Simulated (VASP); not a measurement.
# LaMg2Pd (P1) in VASP: single point with PBE

Aim: the single point of LaMg2Pd with PBE.

All numbers are computed with VASP 6.6.1; they aren't measurements. Logs are shortened: lines on timing, memory, paths and dates and some standing lists are left out, and cuts for length are marked.

## Step 1: The cell of the first run

The typed cell holds 8 atoms: a = 4.335 Å, b = 5.633 Å, c = 8.733 Å, α = 88.78°, β = 89.79°, γ = 68.79°.

## Step 2: Single point, PBE

POSCAR reads:

```
LaMg2Pd
1.0
    4.3345010000      0.0533460000     -0.0082520000
    2.1022300000     -5.2253400000     -0.0610960000
    0.0163220000     -0.0924520000     -8.7324840000
La Pd Mg
2 2 4
Direct
    0.4360820000      0.1159190000      0.7436890000
    0.5556320000      0.8769490000      0.2649010000
    0.7313120000      0.5599870000      0.7532070000
    0.2698610000      0.4569410000      0.2344630000
    0.1008360000      0.7209030000      0.9388460000
    0.8144620000      0.3296070000      0.4509920000
    0.8602470000      0.3150960000      0.0497070000
    0.1435710000      0.6872420000      0.5613860000
```

INCAR.step1 reads:

```
PREC = Accurate ; ENCUT = 520
EDIFF = 1E-6 ; ISMEAR = -1
SIGMA = 0.1 ; LREAL = F
LASPH = T ; NELM = 100
ALGO = Normal ; ISIF = 2
LWAVE = F ; LCHARG = T
LMAXMIX = 6 ; GGA = PE
NBANDS = 35
```

KPOINTS.step1 reads:

```
Automatic mesh
0
Gamma
  5 4 2
  0.5 0 0
```

INCAR.step2 reads:

```
PREC = Accurate ; ENCUT = 520
EDIFF = 1E-6 ; ISMEAR = -5
SIGMA = 0.1 ; LREAL = F
LASPH = T ; NELM = 100
ALGO = Normal ; ISIF = 2
LWAVE = F ; LCHARG = F
LMAXMIX = 6 ; GGA = PE
LORBIT = 11 ; NEDOS = 2001
ICHARG = 11
```

KPOINTS.step2 reads:

```
Automatic mesh
0
Gamma
  8 6 3
```

Potentials or basis: VASP PAW PBE potentials, release 64 (La, Pd, Mg).

Started as:

```console
cat potpaw_PBE.64/La/POTCAR potpaw_PBE.64/Pd/POTCAR potpaw_PBE.64/Mg/POTCAR > POTCAR
cp INCAR.step1 INCAR
cp KPOINTS.step1 KPOINTS
mpirun -np 1 vasp_std > vasp.out
cp INCAR.step2 INCAR
cp KPOINTS.step2 KPOINTS
mpirun -np 1 vasp_std > vasp.out
```

OUTCAR:

```text
PREC = Accurate
   ENCUT = 520
   EDIFF = 1E-6
   ISMEAR = -5
   LREAL = F
   LASPH = T
   NELM = 100
   ISIF = 2
   GGA = PE
   LORBIT = 11
   ICHARG = 11

 ion  position               nearest neighbor table
   1  0.436  0.116  0.744-   3 2.92   3 3.17   3 3.20   8 3.37   5 3.38   6 3.46   5 3.48   8 3.52
                             8 3.54   7 3.56   6 3.58   5 3.64   7 3.67
   2  0.556  0.877  0.265-   4 3.05   4 3.06   4 3.16   6 3.27   8 3.50   8 3.51   7 3.54   6 3.56
                             5 3.61   7 3.63
   3  0.731  0.560  0.753-   5 2.67   8 2.71   7 2.87   8 2.91   1 2.92   6 2.93   5 3.03   1 3.17
                             1 3.20
   4  0.270  0.457  0.234-   7 2.74   7 2.89   6 2.90   5 2.91   6 2.99   2 3.05   2 3.06   8 3.13
                             2 3.16
   5  0.101  0.721  0.939-   3 2.67   4 2.91   7 2.98   3 3.03   7 3.29   8 3.31   1 3.38   7 3.39
                             1 3.48   2 3.61   1 3.64
   6  0.814  0.330  0.451-   4 2.90   3 2.93   4 2.99   8 3.03   8 3.04   2 3.27   1 3.46   8 3.49
                             7 3.51   2 3.56   1 3.58
   7  0.860  0.315  0.050-   4 2.74   3 2.87   4 2.89   5 2.98   5 3.29   5 3.39   6 3.51   2 3.54
                             1 3.56   2 3.63   1 3.67
   8  0.144  0.687  0.561-   3 2.71   3 2.91   6 3.03   6 3.04   4 3.13   5 3.31   1 3.37   6 3.49
                             2 3.50   2 3.51   1 3.52   1 3.54

  LATTYP: Found a triclinic cell.
 ALAT       =     5.6326975606
 B/A-ratio  =     0.7695845672
 C/A-ratio  =     1.5504096476
 COS(alpha) =     0.0036421158
 COS(beta)  =     0.0213644950
 COS(gamma) =     0.3617944058

  Lattice vectors:

 A1 = (  -2.1022300000,   5.2253400000,   0.0610960000)
 A2 = (  -4.3345010000,  -0.0533460000,   0.0082520000)
 A3 = (  -0.0163220000,   0.0924520000,   8.7324840000)

Analysis of symmetry for initial positions (statically):
=====================================================================
 Subroutine PRICEL returns:
 Original cell was already a primitive cell.

 Routine SETGRP: Setting up the symmetry group for a
 triclinic supercell.

 Subroutine GETGRP returns: Found  1 space group operations
 (whereof  1 operations were pure point group operations)
 out of a pool of  2 trial point group operations.

The static configuration has the point symmetry C_1 .

Analysis of symmetry for dynamics (positions and initial velocities):
=====================================================================
 Subroutine PRICEL returns:
 Original cell was already a primitive cell.

[... 136 lines left out ...]
   ISMEAR =    -5;   SIGMA  =   0.10  broadening in eV -4-tet -1-fermi 0-gaus
   EFERMI_NEDOS =   21; number of points for ismear=-14 and -15
   IALGO  =     38    algorithm
   IMIX   =      4    mixing-type and parameters
     AMIX     =   0.40;   BMIX     =  1.00
     AMIX_MAG =   1.60;   BMIX_MAG =  1.00
  volume/ion in A,a.u.               =      24.84       167.65
  Fermi-wavevector in a.u.,A,eV,Ry     =   1.033483  1.952999 14.532199  1.068086
  Thomas-Fermi vector in A             =   2.167732
   LORBIT       =     11    0 simple, 1 ext, 2 COOP (PROOUT), +10 PAW based schemes
   GGA     = PE    functional components
   LHFCALC =     F    Hartree Fock is set to
   AEXX    =    0.0000 exact exchange contribution
   IVDW    =     0    specifies the selected vdW correction
   LEPSILON=     F    determine dielectric tensor
   LRPA    =     F    only Hartree local field effects (RPA)
 non-spin polarized calculation
 Fermi weights with tetrahedron method with Bloechl corrections
  energy-cutoff  :      520.00
  volume of cell :      198.74
 maximum number of plane-waves:      5370

 number of electron      50.0000000 magnetization

 Free energy of the ion-electron system (eV)
  ---------------------------------------------------
  ext. energy  EPLUGINS =         0.00000000
  ---------------------------------------------------
  free energy    TOTEN  =       -30.22146145 eV

  energy without entropy =      -30.22146145  energy(sigma->0) =      -30.22146145

 E-fermi :   5.5178     XC(G=0):  -9.5120

 val. band max:        5.5864661711   @ k =   0.0000   0.0000   0.0000
 cond. band min:       5.4822845400   @ k =  -0.1250  -0.0000   0.3333
 fundamental gap:     -0.1041816311
 Fermi energy:         5.5178141206

 k-point     1 :       0.0000    0.0000    0.0000
  band No.  band energies     occupation
      1     -27.4552      2.00000
      2     -27.3930      2.00000
      3     -11.2736      2.00000
      4     -11.2077      2.00000
      5     -11.1815      2.00000
      6     -11.1153      2.00000
[... 781 lines left out ...]
     29       6.8568      0.00000
     30       6.9745      0.00000

 [... further k-points ...]
[... 5 lines left out ...]
  --------------------------------------------------------------------------------------
  -------------------------------------------------------------------------------------
  Total       -1.3926978     -0.4245936     -2.8448424     -1.0478887     -1.4593397      0.0163138
  in kB      -11.2274881     -3.4229389    -22.9342169     -8.4477463    -11.7647337      0.1315164
  external PRESSURE =     -12.5282146 kB  Pullay stress =       0.0000000 kB

 VOLUME and BASIS-vectors are now :
 -----------------------------------------------------------------------------
  energy-cutoff  :      520.00
  volume of cell :      198.74
      direct lattice vectors                 reciprocal lattice vectors
     4.334501000  0.053346000 -0.008252000     0.229569250  0.092365453 -0.000548795
     2.102230000 -5.225340000 -0.061096000     0.002347824 -0.190454170  0.002020753
     0.016322000 -0.092452000 -8.732484000    -0.000233364  0.001245211 -0.114528573

 POSITION                                       TOTAL-FORCE (eV/Angst)
 -----------------------------------------------------------------------------------
      2.14602     -0.65121     -6.50493        -0.030028     -0.316155     -0.203843
      4.25626     -4.57721     -2.37141        -0.096557     -0.340374      0.434775
      4.35939     -2.95675     -6.61762        -0.456348      0.198324      0.287888
      2.13413     -2.39495     -2.07759         0.028843     -0.001735     -0.465507
      1.96790     -3.84838     -8.24333         0.666369      0.272117     -0.348083
      4.23056     -1.72056     -3.96514         0.194322      0.451254      0.202386
      4.39196     -1.60519     -0.46042        -0.453833      0.013366     -0.013604
      2.07621     -3.63532     -4.94547         0.147232     -0.276798      0.105987
 -----------------------------------------------------------------------------------
    total drift:                               -0.001200      0.008544      0.001955

  FREE ENERGIE OF THE ION-ELECTRON SYSTEM (eV)
  ---------------------------------------------------
  free  energy   TOTEN  =       -30.2214614525 eV

  energy  without entropy=      -30.2214614525  energy(sigma->0) =      -30.22146145

 total charge

# of ion       s       p       d       f       tot
--------------------------------------------------
    1        2.039   5.612   0.738   0.117   8.506
    2        2.038   5.614   0.715   0.115   8.482
    3        0.600   0.335   8.549   0.000   9.484
    4        0.587   0.310   8.532   0.000   9.429
    5        0.218   0.133   0.015   0.000   0.365
    6        0.218   0.131   0.013   0.000   0.362
    7        0.213   0.130   0.014   0.000   0.358
    8        0.220   0.136   0.015   0.000   0.370
--------------------------------------------------
tot          6.132  12.401  18.591   0.232  37.355
```

OSZICAR.step1:

```text
N       E                     dE             d eps       ncg     rms          rms(c)
DAV:   1     0.463851915863E+03    0.46385E+03   -0.18059E+04  1540   0.167E+03
DAV:   2     0.946051277024E+02   -0.36925E+03   -0.34653E+03  1903   0.294E+02
DAV:   3    -0.130871198162E+02   -0.10769E+03   -0.10071E+03  2474   0.160E+02
DAV:   4    -0.296048247962E+02   -0.16518E+02   -0.15573E+02  2856   0.661E+01
DAV:   5    -0.309025469652E+02   -0.12977E+01   -0.12674E+01  2792   0.185E+01    0.660E+00
DAV:   6    -0.305047586725E+02    0.39779E+00   -0.45683E+00  2888   0.126E+01    0.252E+00
DAV:   7    -0.303432577148E+02    0.16150E+00   -0.13357E+00  2568   0.702E+00    0.238E+00
DAV:   8    -0.303002655288E+02    0.42992E-01   -0.31567E-01  2520   0.395E+00    0.645E-01
DAV:   9    -0.302985253945E+02    0.17401E-02   -0.57418E-02  2744   0.174E+00    0.365E-01
DAV:  10    -0.302994862951E+02   -0.96090E-03   -0.99520E-03  2624   0.812E-01    0.221E-01
DAV:  11    -0.302994171589E+02    0.69136E-04   -0.36416E-03  2880   0.520E-01    0.607E-02
DAV:  12    -0.302994046063E+02    0.12553E-04   -0.40698E-04  2512   0.126E-01    0.333E-02
DAV:  13    -0.302993891880E+02    0.15418E-04   -0.10935E-04  2864   0.755E-02    0.128E-02
DAV:  14    -0.302993902616E+02   -0.10736E-05   -0.14217E-05  2304   0.227E-02    0.315E-03
DAV:  15    -0.302993898732E+02    0.38838E-06   -0.83181E-07  1496   0.121E-02
   1 F= -.30299390E+02 E0= -.30214025E+02  d E =-.170731E+00
```

Run time: 10 min. Hardware: 1 thread of Intel Xeon Platinum 8259CL at 2.50GHz (Skylake/Cascade Lake), shared host; peak memory 0.63 GiB.

What came out:

| Property | Result |
| --- | --- |
| Valence electrons inside the program's atomic spheres | La 8.51, 8.48; Pd 9.48, 9.43; Mg 0.36, 0.37 (each value once) |

Caveat: spin-orbit coupling is left out, which moves the levels of the heavy elements; tetrahedron occupations give inexact forces and stress in metals.
